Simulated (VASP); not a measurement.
Given:

```
SrSe
1.0
    0.00000     3.12686     3.12686
    3.12686     0.00000     3.12686
    3.12686     3.12686     0.00000
Sr Se
1 1
Direct
  0.00000   0.00000   0.00000
  0.50000   0.50000   0.50000
```

Computed with PBE GGA, VASP's PBE PAW potentials (set 64) (plane waves; VASP). Settings: 480 eV cut-off, 8×8×8 Γ-centred mesh, Gaussian smearing of 0.050 eV, potentials Sr_sv Se.

Estimate the energy per atom (σ→0), band gap (on the k-mesh) with the smallest direct gap where there is one.

| Property | Value |
|---|---|
| band gap (on the k-mesh) | 2.19 eV |
| smallest direct gap (on the k-mesh) | 2.76 eV |
| energy per atom (σ→0) | -4.634 eV/atom |

Total energies compare only between runs with the same potentials, cut-off and functional.

The compound is SrSe in the rock salt structure. It was relaxed first under an external pressure of 1 GPa.
